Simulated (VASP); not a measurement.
Relaxed, unreconstructed slabs of Be (hcp). Level of theory: PBE GGA, VASP's PBE PAW potentials (set 64) (plane waves; VASP 6.6.1).

Slab and bulk use different k-meshes, so the surface energy is good to a few per cent at best.

Problem. Order the faces (100) [16 atoms], (001) [8 atoms] by surface energy, lowest first.

Solution. (001) [8 atoms] (1.73 J/m²), (100) [16 atoms] (1.85 J/m²)

Problem. And what are their work functions?

Solution. (100) [16 atoms] 4.54 eV, (001) [8 atoms] 5.38 eV.

Runs of the series that failed, ran out of time, didn't relax or are held back are left out, and each face is given by its thickest slab.

The cell is a thin slab with vacuum, built from Be (hcp).
